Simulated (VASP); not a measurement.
# Mn2B: convergence with the k-mesh and speed settings, part 3 of 5

A convergence test on Mn2B: the k-mesh and speed settings. The series runs use r2SCAN. The start is a cell from a database of measured crystal structures.

VASP 6.6.1; r2SCAN, spin-polarised from a ferromagnetic start; plane waves and PAW (Mn_pv, B).

Still holding for the runs below: The magnetic state follows from one typed start and may not be the lowest.

So far. Step 9 (K-mesh: 13 13 13): Against the run before the energy moves by +0.37 meV an atom and the pressure by -0.05 GPa, after 19 cycles in 3.2 min.

## 11. Speed settings: KPAR = 1, NCORE = 1

This step: r2SCAN, spin-polarised from a ferromagnetic start; plane waves and PAW (Mn_pv, B) (VASP 6.6.1).

KPAR splits the ranks over k-points and NCORE shares a band among ranks; these and NSIM or LPLANE change the time, not the physics, while LREAL, PREC, ALGO and ISYM can move both.

Input file INCAR:

```
SYSTEM = Mn2B
PREC = Accurate
ENCUT = 420
EDIFF = 1E-06
NELM = 100
ISMEAR = -1
SIGMA = 0.05
LREAL = .FALSE.
ALGO = Normal
METAGGA = R2SCAN
LASPH = .TRUE.
NBANDS = 48
ISPIN = 2
MAGMOM = 4 4 4 4 0 0
LMAXMIX = 4
LORBIT = 11
LWAVE = .FALSE.
LCHARG = .FALSE.
KPAR = 1
NCORE = 1
ISIF = 2
```

Input file POSCAR:

```
Mn2B
1.0
   -2.5740000000      2.5740000000      2.1040000000
    2.5740000000     -2.5740000000      2.1040000000
    2.5740000000      2.5740000000     -2.1040000000
Mn B
4 2
Direct
    0.6630000000      0.1630000000      0.8260000000
    0.1630000000      0.3370000000      0.5000000000
    0.3370000000      0.8370000000      0.1740000000
    0.8370000000      0.6630000000      0.5000000000
    0.2500000000      0.2500000000      0.0000000000
    0.7500000000      0.7500000000      0.0000000000
```

Input file KPOINTS:

```
Automatic mesh
0
Gamma
7 7 7
0 0 0
```

The projector-augmented-wave data sets are Mn_pv and B (PBE family, release 64).

Run with:

```sh
> mpirun -np 8 vasp_std
```

Log:

```text
[banner, memory and clock lines left out]
running    8 mpi-ranks, on    1 nodes
 distrk:  each k-point on    8 cores,    1 groups
 distr:  one band on    1 cores,    8 groups

 POSCAR found type information on POSCAR MnB
 POSCAR found :  2 types and       6 ions
 [... a notice as in an earlier step ...]

 [... a notice as in an earlier step ...]

 LDA part: xc-table for (None), standard interpolation
 POSCAR, INCAR and KPOINTS ok, starting setup
 FFT: planning ... GRIDC
 FFT: planning ... GRID_SOFT
 FFT: planning ... GRID
 WAVECAR not read
 entering main loop
       N       E                     dE             d eps       ncg     rms          rms(c)
DAV:   1     0.647633603770E+03    0.64763E+03   -0.27699E+04  7768   0.146E+03
DAV:   2    -0.426375067056E+02   -0.69027E+03   -0.64617E+03  7696   0.457E+02
DAV:   3    -0.899822605405E+02   -0.47345E+02   -0.45863E+02  8472   0.134E+02
DAV:   4    -0.907301015600E+02   -0.74784E+00   -0.74652E+00  8336   0.176E+01
DAV:   5    -0.907408739705E+02   -0.10772E-01   -0.10772E-01  8488   0.208E+00    0.431E+01
DAV:   6    -0.759155932615E+02    0.14825E+02   -0.43505E+01  8448   0.702E+01    0.223E+01
DAV:   7    -0.749493750334E+02    0.96622E+00   -0.83720E+00  8320   0.256E+01    0.962E+00
DAV:   8    -0.750175509033E+02   -0.68176E-01   -0.28794E-01  8120   0.271E+00    0.378E+00
DAV:   9    -0.749961052066E+02    0.21446E-01   -0.74713E-02  8704   0.240E+00    0.958E-01
DAV:  10    -0.749996556957E+02   -0.35505E-02   -0.16993E-02  7904   0.894E-01    0.325E-01
DAV:  11    -0.750006861333E+02   -0.10304E-02   -0.17303E-03  8504   0.269E-01    0.207E-01
DAV:  12    -0.750008438075E+02   -0.15767E-03   -0.54091E-04  8304   0.125E-01    0.111E-01
DAV:  13    -0.750009975010E+02   -0.15369E-03   -0.14449E-04  8528   0.630E-02    0.480E-02
DAV:  14    -0.750009945341E+02    0.29670E-05   -0.39271E-05  8152   0.429E-02    0.183E-02
DAV:  15    -0.750010084048E+02   -0.13871E-04   -0.83624E-06  7568   0.178E-02    0.776E-03
DAV:  16    -0.750010071738E+02    0.12309E-05   -0.15100E-06  4792   0.699E-03    0.396E-03
DAV:  17    -0.750010075380E+02   -0.36415E-06   -0.28428E-07  4080   0.309E-03
   1 F= -.75001008E+02 E0= -.74982844E+02  d E =-.363263E-01  mag=     7.7931
```

Run time: 40 s. Hardware: 8 MPI ranks of Intel Xeon 6975P-C (Granite Rapids), shared host; peak memory 1 GiB; 5.2 min of CPU time.

Parts of OUTCAR (step 11):

```text
   k-points           NKPTS =     40   k-points in BZ     NKDIM =     40   number of bands    NBANDS=     48

   NELECT =      58.0000    total number of electrons

 E-fermi :   9.8635

 spin component 1
 k-point     1 :       0.0000    0.0000    0.0000
  band No.  band energies     occupation
    ...
     28       8.3953      1.00000
     29       8.3954      1.00000
     30       8.8075      1.00000
     31       9.4225      0.99985
     32       9.4226      0.99985
     33      10.0619      0.01855
     34      10.9828      0.00000
     35      12.1200      0.00000
     36      12.1201      0.00000
     37      13.9548      0.00000
    ...

 k-point     2 :       0.1429   -0.0000    0.0000
  band No.  band energies     occupation
    ...
     28       8.4281      1.00000
     29       8.5052      1.00000
     30       9.0172      1.00000
     31       9.3754      0.99994
     32       9.4168      0.99987
     33       9.8833      0.40214
     34      10.7780      0.00000
     35      11.5969      0.00000
     36      11.7684      0.00000
     37      13.3688      0.00000
    ...

  Total       -0.3937125     -0.3937125     -1.0162070      0.0000000     -0.0000000      0.0000000
  in kB      -11.3127174    -11.3127174    -29.1991323      0.0000000     -0.0000000      0.0000000
  external PRESSURE =     -17.2748557 kB  Pullay stress =       0.0000000 kB

 POSITION                                       TOTAL-FORCE (eV/Angst)
 -----------------------------------------------------------------------------------
      0.83912      3.41312     -0.00000         0.165134      0.165134      0.000000
      1.73488      0.83912      0.00000        -0.165134      0.165134      0.000000
      1.73488     -0.83912      2.10400        -0.165134     -0.165134     -0.000000
      0.83912      1.73488      2.10400         0.165134     -0.165134      0.000000
      0.00000      0.00000      1.05200        -0.000000      0.000000      0.000000
      0.00000      0.00000      3.15600        -0.000000      0.000000      0.000000
 -----------------------------------------------------------------------------------
    total drift:                                0.000000     -0.000000     -0.000000

  FREE ENERGIE OF THE ION-ELECTRON SYSTEM (eV)
  ---------------------------------------------------
  free  energy   TOTEN  =       -75.0010075380 eV

  energy  without entropy=      -74.9646811944  energy(sigma->0) =      -74.98284437

 magnetization (x)
# of ion       s       p       d       tot
------------------------------------------
    1       -0.004  -0.022   2.115   2.089
    2       -0.004  -0.022   2.115   2.089
    3       -0.004  -0.022   2.115   2.089
    4       -0.004  -0.022   2.115   2.089
    5       -0.047  -0.154   0.000  -0.200
    6       -0.047  -0.154   0.000  -0.200
--------------------------------------------------
tot         -0.108  -0.397   8.460   7.955

[... 7 parts as in an earlier step ...]

[... 14 further parts left out ...]
```

Numbers from this step:

```yaml
scf_cycles: 17
irreducible_k_points: 40
free_energy_toten: -75.0010 eV
energy_at_zero_smearing: -74.9828 eV
fermi_energy: 9.864 eV
pressure: -1.727 GPa
moment_of_the_cell_from_the_last_line_of_the_log: 7.793 μB
```

Spin moment in the PAW sphere by atom:

```
atom  spin moment in the PAW sphere (μB)
 Mn1                                2.09
 Mn2                                2.09
 Mn3                                2.09
 Mn4                                2.09
  B5                               -0.20
  B6                               -0.20
```

The series starts at -12.4971 eV an atom and -1.73 GPa, after 17 cycles in 40 s.

## 12. Speed settings: KPAR = 1, NCORE = 2

Changes to INCAR since step 11:

```diff
@@ -19,3 +19,3 @@
 KPAR = 1
-NCORE = 1
+NCORE = 2
 ISIF = 2
```

POSCAR is that of step 11.

KPOINTS is that of step 11.

Run with:

```sh
> mpirun -np 8 vasp_std
```

Log:

```text
[banner, memory and clock lines left out]
running    8 mpi-ranks, on    1 nodes
[...]
[... a notice as in an earlier step ...]

 LDA part: xc-table for (None), standard interpolation
 POSCAR, INCAR and KPOINTS ok, starting setup
[...]
entering main loop
       N       E                     dE             d eps       ncg     rms          rms(c)
DAV:   1     0.647633603772E+03    0.64763E+03   -0.27699E+04  7768   0.146E+03
DAV:   2    -0.426375067054E+02   -0.69027E+03   -0.64617E+03  7696   0.457E+02
DAV:   3    -0.899822605407E+02   -0.47345E+02   -0.45863E+02  8472   0.134E+02
DAV:   4    -0.907301015597E+02   -0.74784E+00   -0.74652E+00  8336   0.176E+01
[...]
DAV:  15    -0.750010084050E+02   -0.13871E-04   -0.83624E-06  7568   0.178E-02    0.776E-03
DAV:  16    -0.750010071748E+02    0.12303E-05   -0.15100E-06  4792   0.699E-03    0.396E-03
DAV:  17    -0.750010075391E+02   -0.36434E-06   -0.28428E-07  4080   0.309E-03
   1 F= -.75001008E+02 E0= -.74982844E+02  d E =-.363263E-01  mag=     7.7931
```

Wall time 45 s (8 MPI ranks); peak memory 1 GiB.

Parts of OUTCAR (step 12):

```text
  Total       -0.3937125     -0.3937125     -1.0162070      0.0000000     -0.0000000      0.0000000
  in kB      -11.3127180    -11.3127180    -29.1991320      0.0000000     -0.0000000      0.0000000
  external PRESSURE =     -17.2748560 kB  Pullay stress =       0.0000000 kB

 POSITION                                       TOTAL-FORCE (eV/Angst)
 -----------------------------------------------------------------------------------
      0.83912      3.41312     -0.00000         0.165134      0.165134      0.000000
      1.73488      0.83912      0.00000        -0.165134      0.165134     -0.000000
      1.73488     -0.83912      2.10400        -0.165134     -0.165134     -0.000000
      0.83912      1.73488      2.10400         0.165134     -0.165134     -0.000000
      0.00000      0.00000      1.05200         0.000000     -0.000000     -0.000000
      0.00000      0.00000      3.15600         0.000000      0.000000     -0.000000
 -----------------------------------------------------------------------------------
    total drift:                                0.000000     -0.000000     -0.000000

  FREE ENERGIE OF THE ION-ELECTRON SYSTEM (eV)
  ---------------------------------------------------
  free  energy   TOTEN  =       -75.0010075391 eV

  energy  without entropy=      -74.9646811955  energy(sigma->0) =      -74.98284437

[... 3 parts as in an earlier step ...]

[... 1 further part left out ...]
[key lines of the parts left out:]
E-fermi :   9.8635
```

Against the first of the series the energy stays within 0.01 meV an atom and the pressure within 0.01 GPa, after 17 cycles in 45 s.

## 13. Speed settings: KPAR = 1, NCORE = 8

Changes to INCAR since step 12:

```diff
@@ -19,3 +19,3 @@
 KPAR = 1
-NCORE = 2
+NCORE = 8
 ISIF = 2
```

POSCAR is that of step 12.

KPOINTS is that of step 12.

Run with:

```sh
> mpirun -np 8 vasp_std
```

Log:

```text
[banner, memory and clock lines left out]
running    8 mpi-ranks, on    1 nodes
[...]
[... a notice as in an earlier step ...]

 [... a notice as in an earlier step ...]

 LDA part: xc-table for (None), standard interpolation
 POSCAR, INCAR and KPOINTS ok, starting setup
[...]
entering main loop
       N       E                     dE             d eps       ncg     rms          rms(c)
[... 2 cycles as in an earlier step ...]
DAV:   3    -0.899822605413E+02   -0.47345E+02   -0.45863E+02  8472   0.134E+02
DAV:   4    -0.907301015604E+02   -0.74784E+00   -0.74652E+00  8336   0.176E+01
DAV:   5    -0.907408739716E+02   -0.10772E-01   -0.10772E-01  8488   0.208E+00    0.431E+01
[... 1 cycle as in an earlier step ...]
DAV:   7    -0.749493750329E+02    0.96622E+00   -0.83720E+00  8320   0.256E+01    0.962E+00
DAV:   8    -0.750175509043E+02   -0.68176E-01   -0.28794E-01  8120   0.271E+00    0.378E+00
DAV:   9    -0.749961052065E+02    0.21446E-01   -0.74713E-02  8704   0.240E+00    0.958E-01
DAV:  10    -0.749996556953E+02   -0.35505E-02   -0.16993E-02  7904   0.894E-01    0.325E-01
DAV:  11    -0.750006861334E+02   -0.10304E-02   -0.17303E-03  8504   0.269E-01    0.207E-01
[... 1 cycle as in an earlier step ...]
DAV:  13    -0.750009975012E+02   -0.15369E-03   -0.14449E-04  8528   0.630E-02    0.480E-02
DAV:  14    -0.750009945357E+02    0.29655E-05   -0.39271E-05  8152   0.429E-02    0.183E-02
DAV:  15    -0.750010084067E+02   -0.13871E-04   -0.83624E-06  7568   0.178E-02    0.776E-03
DAV:  16    -0.750010071746E+02    0.12320E-05   -0.15100E-06  4792   0.699E-03    0.396E-03
DAV:  17    -0.750010075379E+02   -0.36330E-06   -0.28428E-07  4080   0.309E-03
   1 F= -.75001008E+02 E0= -.74982844E+02  d E =-.363263E-01  mag=     7.7931
```

Wall time 58 s (8 MPI ranks); peak memory 0.96 GiB; 7.5 min of CPU time.

OUTCAR, selected parts (step 13):

```text
  Total       -0.3937125     -0.3937125     -1.0162069      0.0000000      0.0000000     -0.0000000
  in kB      -11.3127184    -11.3127184    -29.1991312      0.0000000      0.0000000     -0.0000000
  external PRESSURE =     -17.2748560 kB  Pullay stress =       0.0000000 kB

 POSITION                                       TOTAL-FORCE (eV/Angst)
 -----------------------------------------------------------------------------------
      0.83912      3.41312     -0.00000         0.165134      0.165134      0.000000
      1.73488      0.83912      0.00000        -0.165134      0.165134     -0.000000
      1.73488     -0.83912      2.10400        -0.165134     -0.165134      0.000000
      0.83912      1.73488      2.10400         0.165134     -0.165134     -0.000000
      0.00000      0.00000      1.05200        -0.000000     -0.000000     -0.000000
      0.00000      0.00000      3.15600        -0.000000     -0.000000     -0.000000
 -----------------------------------------------------------------------------------
    total drift:                                0.000000     -0.000000     -0.000000

  FREE ENERGIE OF THE ION-ELECTRON SYSTEM (eV)
  ---------------------------------------------------
  free  energy   TOTEN  =       -75.0010075379 eV

[... 4 parts as in an earlier step ...]

[... 1 further part left out ...]
[key lines of the parts left out:]
E-fermi :   9.8635
```

Against the first of the series the energy stays within 0.01 meV an atom and the pressure within 0.01 GPa, after 17 cycles in 58 s.

## 14. Speed settings: KPAR = 2, NCORE = 1

Changes to INCAR since step 13:

```diff
@@ -18,4 +18,4 @@
 LCHARG = .FALSE.
-KPAR = 1
-NCORE = 8
+KPAR = 2
+NCORE = 1
 ISIF = 2
```

POSCAR is that of step 13.

KPOINTS is that of step 13.

Run with:

```sh
> mpirun -np 8 vasp_std
```

Log:

```text
[banner, memory and clock lines left out]
running    8 mpi-ranks, on    1 nodes
[...]
[... a notice as in an earlier step ...]

 [... a notice as in an earlier step ...]

 LDA part: xc-table for (None), standard interpolation
 POSCAR, INCAR and KPOINTS ok, starting setup
[...]
entering main loop
       N       E                     dE             d eps       ncg     rms          rms(c)
[... 1 cycle as in an earlier step ...]
DAV:   2    -0.426375067057E+02   -0.69027E+03   -0.64617E+03  7696   0.457E+02
DAV:   3    -0.899822605415E+02   -0.47345E+02   -0.45863E+02  8472   0.134E+02
DAV:   4    -0.907301015595E+02   -0.74784E+00   -0.74652E+00  8336   0.176E+01
DAV:   5    -0.907408739723E+02   -0.10772E-01   -0.10772E-01  8488   0.208E+00    0.431E+01
DAV:   6    -0.759155932617E+02    0.14825E+02   -0.43505E+01  8448   0.702E+01    0.223E+01
DAV:   7    -0.749493750330E+02    0.96622E+00   -0.83720E+00  8320   0.256E+01    0.962E+00
DAV:   8    -0.750175509036E+02   -0.68176E-01   -0.28794E-01  8120   0.271E+00    0.378E+00
DAV:   9    -0.749961052063E+02    0.21446E-01   -0.74713E-02  8704   0.240E+00    0.958E-01
[... 1 cycle as in an earlier step ...]
DAV:  11    -0.750006861324E+02   -0.10304E-02   -0.17303E-03  8504   0.269E-01    0.207E-01
DAV:  12    -0.750008438061E+02   -0.15767E-03   -0.54091E-04  8304   0.125E-01    0.111E-01
DAV:  13    -0.750009975014E+02   -0.15370E-03   -0.14449E-04  8528   0.630E-02    0.480E-02
DAV:  14    -0.750009945348E+02    0.29666E-05   -0.39271E-05  8152   0.429E-02    0.183E-02
DAV:  15    -0.750010084060E+02   -0.13871E-04   -0.83624E-06  7568   0.178E-02    0.776E-03
DAV:  16    -0.750010071745E+02    0.12315E-05   -0.15100E-06  4792   0.699E-03    0.396E-03
DAV:  17    -0.750010075389E+02   -0.36438E-06   -0.28428E-07  4080   0.309E-03
   1 F= -.75001008E+02 E0= -.74982844E+02  d E =-.363263E-01  mag=     7.7931
```

The job ended after 38 s (8 MPI ranks; peak memory 1.3 GiB).

Parts of OUTCAR (step 14):

```text
  Total       -0.3937125     -0.3937125     -1.0162070      0.0000000      0.0000000      0.0000000
  in kB      -11.3127183    -11.3127183    -29.1991321      0.0000000      0.0000000      0.0000000
  external PRESSURE =     -17.2748563 kB  Pullay stress =       0.0000000 kB

 POSITION                                       TOTAL-FORCE (eV/Angst)
 -----------------------------------------------------------------------------------
      0.83912      3.41312     -0.00000         0.165134      0.165134      0.000000
      1.73488      0.83912      0.00000        -0.165134      0.165134     -0.000000
      1.73488     -0.83912      2.10400        -0.165134     -0.165134     -0.000000
      0.83912      1.73488      2.10400         0.165134     -0.165134     -0.000000
      0.00000      0.00000      1.05200         0.000000     -0.000000      0.000000
      0.00000      0.00000      3.15600         0.000000     -0.000000      0.000000
 -----------------------------------------------------------------------------------
    total drift:                                0.000000     -0.000000     -0.000000

  FREE ENERGIE OF THE ION-ELECTRON SYSTEM (eV)
  ---------------------------------------------------
  free  energy   TOTEN  =       -75.0010075389 eV

  energy  without entropy=      -74.9646811953  energy(sigma->0) =      -74.98284437

[... 3 parts as in an earlier step ...]

[... 1 further part left out ...]
[key lines of the parts left out:]
E-fermi :   9.8635
```

Against the first of the series the energy stays within 0.01 meV an atom and the pressure within 0.01 GPa, after 17 cycles in 38 s.

## 15. Speed settings: KPAR = 2, NCORE = 4

Changes to INCAR since step 14:

```diff
@@ -19,3 +19,3 @@
 KPAR = 2
-NCORE = 1
+NCORE = 4
 ISIF = 2
```

POSCAR is that of step 14.

KPOINTS is that of step 14.

Run with:

```sh
> mpirun -np 8 vasp_std
```

Log:

```text
[... set-up lines as in an earlier step ...]
 entering main loop
       N       E                     dE             d eps       ncg     rms          rms(c)
DAV:   1     0.647633603771E+03    0.64763E+03   -0.27699E+04  7768   0.146E+03
[... 1 cycle as in an earlier step ...]
DAV:   3    -0.899822605425E+02   -0.47345E+02   -0.45863E+02  8472   0.134E+02
DAV:   4    -0.907301015610E+02   -0.74784E+00   -0.74652E+00  8336   0.176E+01
[... 3 cycles as in an earlier step ...]
DAV:   8    -0.750175509028E+02   -0.68176E-01   -0.28794E-01  8120   0.271E+00    0.378E+00
DAV:   9    -0.749961052059E+02    0.21446E-01   -0.74713E-02  8704   0.240E+00    0.958E-01
DAV:  10    -0.749996556963E+02   -0.35505E-02   -0.16993E-02  7904   0.894E-01    0.325E-01
DAV:  11    -0.750006861330E+02   -0.10304E-02   -0.17303E-03  8504   0.269E-01    0.207E-01
[...]
DAV:  15    -0.750010084066E+02   -0.13872E-04   -0.83624E-06  7568   0.178E-02    0.776E-03
DAV:  16    -0.750010071736E+02    0.12331E-05   -0.15100E-06  4792   0.699E-03    0.396E-03
DAV:  17    -0.750010075389E+02   -0.36534E-06   -0.28428E-07  4080   0.309E-03
   1 F= -.75001008E+02 E0= -.74982844E+02  d E =-.363263E-01  mag=     7.7931
```

It took 42 s on 8 MPI ranks; peak memory 1.2 GiB.

Parts of OUTCAR (step 15):

```text
  Total       -0.3937125     -0.3937125     -1.0162070      0.0000000      0.0000000      0.0000000
  in kB      -11.3127189    -11.3127189    -29.1991329      0.0000000      0.0000000      0.0000000
  external PRESSURE =     -17.2748569 kB  Pullay stress =       0.0000000 kB

 POSITION                                       TOTAL-FORCE (eV/Angst)
 -----------------------------------------------------------------------------------
      0.83912      3.41312     -0.00000         0.165134      0.165134     -0.000000
      1.73488      0.83912      0.00000        -0.165134      0.165134      0.000000
      1.73488     -0.83912      2.10400        -0.165134     -0.165134      0.000000
      0.83912      1.73488      2.10400         0.165134     -0.165134      0.000000
      0.00000      0.00000      1.05200        -0.000000      0.000000      0.000000
      0.00000      0.00000      3.15600        -0.000000      0.000000      0.000000
 -----------------------------------------------------------------------------------
    total drift:                                0.000000     -0.000000     -0.000000

[... 5 parts as in an earlier step ...]

[... 1 further part left out ...]
[key lines of the parts left out:]
E-fermi :   9.8635
```

Against the first of the series the energy stays within 0.01 meV an atom and the pressure within 0.01 GPa, after 17 cycles in 42 s.

[end of part 3 of 5]

[Lines on the potential files, build, host, timing and source positions are cut from VASP's logs without a mark.]

[Logs are printed without paths, hosts, clocks, repeated set-up lines and the standing remarks that a program may print on its own settings, such as how far it seeks lower states.]

[Hosts, paths, dates, database ids (printed as entryN), source tags and the programs' standing remarks are cut or masked in the printed files.]

[A measured line is paired with the nearest computed mode of its activity, which favours agreement.]

[In band tables of VASP the shares of atoms and orbitals are scaled to a sum of 1 inside the atoms' spheres.]
